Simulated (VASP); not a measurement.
# YP (F-43m) in VASP: settings compared, part 2 of 2

VASP 6.6.1. The steps go on from the part before.

## 3. Single point, r2SCAN+rVV10

This run uses another cell than the first one, of 30.85 Å³/atom.

Input file POSCAR:

```
YP
1.0
    0.0000000000      3.1361677114      3.1361677114
    3.1361677114      0.0000000000      3.1361677114
    3.1361677114      3.1361677114      0.0000000000
Y P
1 1
Direct
    0.0000000000      0.0000000000      0.0000000000
    0.2500000000      0.2500000000      0.2500000000
```

Input file INCAR.step1:

```
PREC     = Accurate       # precision mode
ENCUT    = 550            # plane-wave cutoff, eV
ISMEAR   = -1             # smearing method
SIGMA    = 0.03           # smearing width, eV
LREAL    = F              # projectors in reciprocal space
LASPH    = T              # aspherical terms in the spheres
NELM     = 120            # most SCF steps
NBANDS   = 15             # bands
GGA      = PE             # functional
ALGO     = Normal         # electronic algorithm
EDIFF    = 1E-5           # SCF threshold, eV
LWAVE    = T              # write WAVECAR
LCHARG   = F              # write CHGCAR
GGA_COMPAT= F
```

Input file INCAR.step2:

```
PREC     = Accurate       # precision mode
ENCUT    = 550            # plane-wave cutoff, eV
EDIFF    = 1E-6           # SCF threshold, eV
ISMEAR   = -1             # smearing method
SIGMA    = 0.03           # smearing width, eV
LREAL    = F              # projectors in reciprocal space
LASPH    = T              # aspherical terms in the spheres
NELM     = 120            # most SCF steps
ALGO     = Normal         # electronic algorithm
ISIF     = 2              # what is computed and relaxed
LWAVE    = F              # write WAVECAR
LCHARG   = F              # write CHGCAR
METAGGA  = R2SCAN         # meta-GGA
LMIXTAU  = T            
LUSE_VDW = T            
IVDW_NL  = 2            
BPARAM   = 11.95        
CPARAM   = 0.0093       
NBANDS   = 15             # bands
ISTART   = 1            
GGA_COMPAT= F
```

Input file KPOINTS:

```
regular mesh
0
Gamma
  6 6 6
```

Potentials or basis: VASP PAW PBE potentials, release 64 (Y_sv, P).

On the command line:

```
cat potpaw_PBE.64/Y_sv/POTCAR potpaw_PBE.64/P/POTCAR > POTCAR
cp INCAR.step1 INCAR
mpirun -np 1 vasp_std > vasp.out
cp INCAR.step2 INCAR
mpirun -np 1 vasp_std > vasp.out
```

OUTCAR:

```text
PREC = Accurate
   ENCUT = 550
   EDIFF = 1E-6
   ISMEAR = -1
   LREAL = F
   LASPH = T
   NELM = 120
   ISIF = 2
   METAGGA = R2SCAN
   IVDW_NL = 2
   BPARAM = 11.95
   ISTART = 1

 ion  position               nearest neighbor table
   1  0.000  0.000  0.000-   2 2.72   2 2.72   2 2.72   2 2.72
   2  0.250  0.250  0.250-   1 2.72   1 2.72   1 2.72   1 2.72

  LATTYP: Found a face centered cubic cell.
 ALAT       =     6.2723354228

  Lattice vectors:

 A1 = (   0.0000000000,   3.1361677114,   3.1361677114)
 A2 = (   3.1361677114,   0.0000000000,   3.1361677114)
 A3 = (   3.1361677114,   3.1361677114,   0.0000000000)

Analysis of symmetry for initial positions (statically):
=====================================================================
 Subroutine PRICEL returns:
 Original cell was already a primitive cell.

 Routine SETGRP: Setting up the symmetry group for a
 face centered cubic supercell.

 Subroutine GETGRP returns: Found 24 space group operations
 (whereof 24 operations were pure point group operations)
 out of a pool of 48 trial point group operations.

[... 167 lines left out ...]
      4     -20.9054      2.00000
      5      -7.6304      2.00000
      6       0.4676      2.00000
      7       0.4676      2.00000
      8       0.4676      2.00000
      9       4.7535      0.00000
     10       5.1430      0.00000
     11       5.1431      0.00000
     12       8.7402      0.00000
     13       8.7402      0.00000
     14       8.7402      0.00000
[... 257 lines left out ...]
      2     -20.9987      2.00000
      3     -20.9522      2.00000
      4     -20.9406      2.00000
      5      -6.7512      2.00000
      6      -0.3338      2.00000
      7       0.6795      2.00000
      8       1.2632      2.00000
      9       3.2169      0.00000
     10       4.9476      0.00000
     11       6.1266      0.00000
     12       6.5332      0.00000
     13       7.5725      0.00000
     14      10.5923      0.00000
     15      11.3191      0.00000

------------------------ aborting loop because EDIFF is reached ----------------------------------------

  FORCE on cell =-STRESS in cart. coord.  units (eV):
  Direction    XX          YY          ZZ          XY          YZ          ZX
  --------------------------------------------------------------------------------------
  -------------------------------------------------------------------------------------
  Total       -0.0172990     -0.0172990     -0.0172990     -0.0000000     -0.0000000      0.0000000
  in kB       -0.4492662     -0.4492662     -0.4492662     -0.0000000     -0.0000000      0.0000000
  external PRESSURE =      -0.4492662 kB  Pullay stress =       0.0000000 kB

 VOLUME and BASIS-vectors are now :
 -----------------------------------------------------------------------------
  energy-cutoff  :      550.00
  volume of cell :       61.69
      direct lattice vectors                 reciprocal lattice vectors
     0.000000000  3.136167711  3.136167711    -0.159430249  0.159430249  0.159430249
     3.136167711  0.000000000  3.136167711     0.159430249 -0.159430249  0.159430249
     3.136167711  3.136167711  0.000000000     0.159430249  0.159430249 -0.159430249

 POSITION                                       TOTAL-FORCE (eV/Angst)
 -----------------------------------------------------------------------------------
      0.00000      0.00000      0.00000        -0.000000     -0.000000     -0.000000
      1.56808      1.56808      1.56808         0.000000      0.000000      0.000000
 -----------------------------------------------------------------------------------
    total drift:                               -0.000000     -0.000000     -0.000000

  FREE ENERGIE OF THE ION-ELECTRON SYSTEM (eV)
  ---------------------------------------------------
  free  energy   TOTEN  =       -31.5173742950 eV

  energy  without entropy=      -31.5173742950  energy(sigma->0) =      -31.51737429
```

OUTCAR.step1:

```text
PREC = Accurate
   ENCUT = 550
   ISMEAR = -1
   LREAL = F
   LASPH = T
   NELM = 120
[... 496 lines left out ...]
 -----------------------------------------------------------------------------------
      0.00000      0.00000      0.00000        -0.000000     -0.000000     -0.000000
      1.56808      1.56808      1.56808         0.000000      0.000000      0.000000
 -----------------------------------------------------------------------------------
    total drift:                                0.000000      0.000000      0.000000

  FREE ENERGIE OF THE ION-ELECTRON SYSTEM (eV)
  ---------------------------------------------------
  free  energy   TOTEN  =       -14.0400538735 eV

  energy  without entropy=      -14.0400538735  energy(sigma->0) =      -14.04005387
```

Run time: 2.5 min. Hardware: 1 thread of Intel Xeon 8259CL, shared host; peak memory 0.4 GiB.

What came out:

- Free energy: -31.5174 eV
- Pressure: 0.0 GPa
- Band gap on the k mesh: 1.89 eV

Levels at points of the mesh, in eV from the valence-band top:
```
           k point  band 4  band 5  band 6  band 7  band 8  band 9  band 10  band 11  band 12  band 13
(0.00, 0.00, 0.00)  -22.20   -8.92   -0.82   -0.82   -0.82    3.46     3.85     3.85     7.45     7.45
(0.50, 0.00, 0.00)  -22.21   -8.26   -1.71   -0.50   -0.50    4.00     4.28     4.28     5.68     5.68
(0.50, 0.50, 0.00)  -22.23   -8.04   -2.02    0.00    0.00    1.89     3.97     5.00     5.00     5.13
```

Caveat: the structure was generated, so it needn't be the stable form of YP; the PAW data sets were made with another functional, which shifts forces and pressure a little.
